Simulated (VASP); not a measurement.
# BSiH₄ClO: constrained RPA: how the levels kept from screening move one pair's Coulomb integrals

BSiH₄ClO, molecule in box, 8 atoms in the cell. PBE, constrained RPA for the effective Coulomb interaction; PAW potentials O_GW, B_GW, Si_GW, Cl_GW, H_GW (PBE set).

Room added around the molecule (Å): 8; Target states: HOMO and LUMO; Empty bands asked for: 441; Cutoff of the response function (eV): 80.

## Input

INCAR.step1:
```
  ENCUT = 420
  PREC = Accurate
  ISMEAR = -1
  SIGMA = 0.02
  LASPH = T
  EDIFF = 1E-7
  GGA = PE
  ALGO = Normal
  NELM = 150
  LWAVE = T
  LCHARG = F
```

INCAR.step2, as INCAR.step1 but for:
```
- NELM = 150
+ NELM = 40
+ NELMIN = 12
+ NBANDS = 453
+ LOPTICS = T
```

INCAR.step3:
```
  ENCUT = 420
  PREC = Accurate
  ISMEAR = -1
  SIGMA = 0.02
  LASPH = T
  GGA = PE
  ALGO = CRPA
  NBANDS = 456
  ENCUTGW = 80
  PRECFOCK = Fast
  LOCALIZED_BASIS = BLOCH
  LWAVE = F
  LCHARG = F
  NTARGET_STATES = 12 13
```

INCAR.step4, as INCAR.step3 but for:
```
+ NCRPA_BANDS = 12 13
```

INCAR.step5 to INCAR.step6 change the same tag again: NCRPA_BANDS = 11 12 13 14, 10 11 12 13 14 15.

KPOINTS:
```
k-points
0
Gamma
  1 1 1
```

POSCAR:
```
SiBH4ClO
1.0
   10.3300000000      0.0000000000      0.0000000000
    0.0000000000     11.4900000000      0.0000000000
    0.0000000000      0.0000000000     12.3500000000
O B Si Cl H
1 1 1 1 4
Direct
    0.4081897400      0.6289077500      0.4297368400
    0.4396805400      0.5161488200      0.4409028300
    0.4788286500      0.4455221900      0.5873400800
    0.4473281700      0.4263228800      0.3237935200
    0.3918199400      0.6520583100      0.3559230700
    0.4674443300      0.5321714500      0.6762064800
    0.6125750300      0.3974020900      0.5865870400
    0.3874249700      0.3479416900      0.6081174000
```

Commands (each step's output is kept before the next begins):
```
cat potpaw_PBE.64/O_GW/POTCAR potpaw_PBE.64/B_GW/POTCAR potpaw_PBE.64/Si_GW/POTCAR potpaw_PBE.64/Cl_GW/POTCAR potpaw_PBE.64/H_GW/POTCAR > POTCAR
cp INCAR.step1 INCAR
mpirun -np 4 vasp_std > vasp.out
cp INCAR.step2 INCAR
mpirun -np 4 vasp_std > vasp.out
cp INCAR.step3 INCAR
mpirun -np 4 vasp_std > vasp.out
rm WFULL*.tmp
cp INCAR.step4 INCAR
mpirun -np 4 vasp_std > vasp.out
rm WFULL*.tmp
cp INCAR.step5 INCAR
mpirun -np 4 vasp_std > vasp.out
rm WFULL*.tmp
cp INCAR.step6 INCAR
mpirun -np 4 vasp_std > vasp.out
```

## Result

- Smallest screened Coulomb mean in the table (eV): 6.52
- Largest (eV): 6.58

The same integrals with different levels kept from screening:

| Transitions left out of the screening | Number of target states | Screened Coulomb mean (eV) | Screened exchange between states (eV) | Bare exchange between states (eV) |
|---|---|---|---|---|
| nothing | 2 | 6.52 | 0.28 | 0.55 |
| HOMO and LUMO (bands 12 to 13) | 2 | 6.52 | 0.35 | 0.55 |
| HOMO-1 to LUMO+1 (bands 11 to 14) | 2 | 6.54 | 0.36 | 0.55 |
| HOMO-2 to LUMO+2 (bands 10 to 15) | 2 | 6.58 | 0.36 | 0.55 |

Target levels:

| Band | Energy (eV) | Occupation |
|---|---|---|
| 12 | -6.79 | 1.00 |
| 13 | -1.70 | 0.00 |

VASP 6.6.1 took 365 s on 4 cores (Intel Xeon Platinum 8259CL @ 2.50GHz (Skylake/Cascade Lake)), a shared host.
